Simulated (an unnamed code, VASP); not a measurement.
# Two plane-wave programs on O

The input INCAR:

```
ALGO     = Normal         # electronic algorithm
EDIFF    = 1E-6           # SCF threshold, eV
ENCUT    = 520            # plane-wave cutoff, eV
GGA      = PE             # functional
GGA_COMPAT= F            
ISIF     = 2              # what is computed and relaxed
ISMEAR   = -1             # smearing method
ISPIN    = 2              # spin polarisation
LASPH    = T              # aspherical terms in the spheres
LCHARG   = F              # write CHGCAR
LORBIT   = 11             # projections on sites
LREAL    = F              # projectors in reciprocal space
LWAVE    = F              # write WAVECAR
MAGMOM   = 2.2            # initial moments
NBANDS   = 13             # bands
NELM     = 200            # most SCF steps
PREC     = Accurate       # precision mode
SIGMA    = 0.1            # smearing width, eV
```

KPOINTS

```
k-points
0
Gamma
  1 1 1
```

File POSCAR:

```
O
1.0
    8.5000000000      0.0000000000      0.0000000000
    0.0000000000      8.5000000000      0.0000000000
    0.0000000000      0.0000000000      8.5000000000
O
1
Direct
    0.0000000000      0.0000000000      0.0000000000
```

Input for the unnamed code:

```yaml
crystal:
  lattice:
    - [8.5, 0, 0]
    - [0, 8.5, 0]
    - [0, 0, 8.5]
  atoms:
    - { symbol: O, position: [0, 0, 0] }
kpoints:
  mp_grid: { grid: [1, 1, 1], shift: [0, 0, 0] }
hamiltonian:
  xc: pbe
  pseudopotentials: { kind: nc }
scf:
  occupations: { method: fermi_dirac }
magnetization:
  spin_polarized: true
```

Alike in both runs: task single point; functional PBE; k mesh 1 × 1 × 1; collinear spin.

|  | VASP | unnamed code |
| --- | --- | --- |
| version | VASP 6.6.1 | unnamed-code development build |
| potentials or method | VASP PAW PBE potentials, release 64 (O) | scalar-relativistic |
| plane-wave cutoff (eV) | 520 | 1240 |
| occupations | fermi-dirac, width 0.1 eV | fermi-dirac |

|  | VASP | unnamed code | unnamed code less VASP |
| --- | --- | --- | --- |
| net moment per atom (μB) | 2.00 | 2.00 | 0.000 |
| size of the moment on the site where the two differ most (μB) | 1.55 | 2.00 | +0.452 |

Site moments also hang on the region over which each program counts them. The unnamed code's warnings: reached outside group.
